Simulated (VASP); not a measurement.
Here is the system:

```yaml
crystal:
  lattice:
    - [0.00000, 1.73813, 1.73813]
    - [1.73813, 0.00000, 1.73813]
    - [1.73813, 1.73813, 0.00000]
  atoms:
    - { symbol: Ni, position: [0.00000, 0.00000, 0.00000], spin: 0.8 }
```

Calculation: r2SCAN meta-GGA, VASP's PBE PAW potentials (set 64) (plane waves; VASP). Run with 480 eV cut-off, 22×22×22 Γ-centred mesh, first-order Methfessel-Paxton smearing of 0.10 eV, potentials Ni.

Stress in GPa, positive for a compressed cell; the cube axes lie along x, y and z, and the ions stay on their sites.

```json
[
 {"strain": "none", "σxx": "0.41", "σyy": "0.41", "σzz": "0.41"},
 {"strain": "εzz = +0.5 %", "σxx": "-0.43", "σyy": "-0.43", "σzz": "-1.08"},
 {"strain": "εzz = -0.5 %", "σxx": "1.29", "σyy": "1.29", "σzz": "1.94"},
 {"strain": "εzz = +1.0 %", "σxx": "-1.24", "σyy": "-1.24", "σzz": "-2.52"},
 {"strain": "εzz = -1.0 %", "σxx": "2.21", "σyy": "2.21", "σzz": "3.50"},
 {"strain": "εzz = +1.5 %", "σxx": "-2.03", "σyy": "-2.03", "σzz": "-3.93"},
 {"strain": "εzz = -1.5 %", "σxx": "3.20", "σyy": "3.20", "σzz": "5.15"},
 {"strain": "εzz = +2.0 %", "σxx": "-2.77", "σyy": "-2.77", "σzz": "-5.33"},
 {"strain": "εzz = -2.0 %", "σxx": "4.19", "σyy": "4.19", "σzz": "6.80"}
]
```

Q: Fit C11 and C12 to these rows, and predict the stress for εzz = -3.0 %.

A: Least squares on Δσ_i = −C11 ε_i − C12 (ε_j + ε_k) over all components shown gives C11 = 303 GPa and C12 = 174 GPa, and so σxx, σyy, σzz = 5.63, 5.63, 9.49 GPa. The run gave 6.30, 6.30, 10.23 GPa; the difference holds the non-linear terms and numerical noise.

Left out are shears, moved atoms, failed runs and, from the fit, strains over 2.5 %.

The compound is Ni in the fcc structure. The spin order is the one that the start imposed; others were not tried in this run.
